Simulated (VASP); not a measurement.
# VASP 6.6.1 run: CsI

INCAR

```
ENCUT = 520
SIGMA = 0.02
LASPH = .TRUE.
PREC = Accurate
LCHARG = .FALSE.
ISMEAR = -1
EDIFF = 1E-7
IBRION = -1
LREAL = .FALSE.
NSW = 0
GGA = PE
NELM = 82
ISIF = 2
NBANDS = 48
LWAVE = .FALSE.
```

KPOINTS

```
KPOINTS created by Atomic Simulation Environment
0
Gamma
4 4 4
0 0 0
```

POSCAR

```
Cs I
 1.0000000000000000
     4.6524000000000001   -0.0196000000000000   -0.0444000000000000
    -0.0196000000000000    4.6573000000000002   -0.0467000000000000
    -0.0444000000000000   -0.0467000000000000    4.7313999999999998
 Cs  I
   1   1
Cartesian
  0.0067742000000000  4.5439834100000001  4.6094772199999996
  2.3830680000000002  2.5636455100000002  2.1959706799999998
```

The recommended PBE PAW datasets give the neutral cell 16 valence electrons.

Command

```
mpirun -np 1 vasp_std
```

Question: Predict the outcome of this run.

Answer: It converged. Results: gap between bands v and c on the k mesh 3.65 eV; least direct gap on the k mesh 3.74 eV; pressure 0.2 GPa; largest force 0.17 eV/Å. Band v is the last that the valence electrons fill when counted band by band, and c is the next.

OSZICAR

```
N       E                     dE             d eps       ncg     rms          rms(c)
DAV:   1     0.783293391256E+02    0.78329E+02   -0.48868E+03  3456   0.270E+02
DAV:   2    -0.976434445854E+00   -0.79306E+02   -0.72391E+02  4280   0.691E+01
DAV:   3    -0.553144133140E+01   -0.45550E+01   -0.44999E+01  4240   0.163E+01
DAV:   4    -0.556873053418E+01   -0.37289E-01   -0.37278E-01  4104   0.148E+00
DAV:   5    -0.556927712391E+01   -0.54659E-03   -0.54658E-03  4144   0.182E-01    0.159E+00
DAV:   6    -0.543374640576E+01    0.13553E+00   -0.13780E-02  4144   0.497E-01    0.109E+00
DAV:   7    -0.540619008968E+01    0.27556E-01   -0.29658E-02  4256   0.499E-01    0.569E-01
DAV:   8    -0.541041458878E+01   -0.42245E-02   -0.57745E-03  3960   0.190E-01    0.805E-02
DAV:   9    -0.541044708388E+01   -0.32495E-04   -0.22843E-04  4336   0.444E-02    0.528E-02
DAV:  10    -0.541050106026E+01   -0.53976E-04   -0.75674E-05  4088   0.213E-02    0.439E-02
DAV:  11    -0.541049128201E+01    0.97782E-05   -0.11898E-05  3976   0.103E-02    0.112E-02
DAV:  12    -0.541049142951E+01   -0.14750E-06   -0.29147E-06  4312   0.356E-03    0.309E-03
DAV:  13    -0.541049160725E+01   -0.17774E-06   -0.18884E-07  3984   0.119E-03    0.130E-03
DAV:  14    -0.541049165334E+01   -0.46093E-07   -0.13481E-08  3960   0.310E-04
   1 F= -.54104917E+01 E0= -.54104917E+01  d E =-.387802E-11
```

On sound settings PBE gives a gap of 3.65 eV on its mesh and a pressure of 0.2 GPa for the intended cell.

Run time: the VASP run behind this (2 atoms in its input) took 1.8 min (wall time) on one MPI rank of Intel Xeon Platinum 8488C. The host was shared with other jobs.
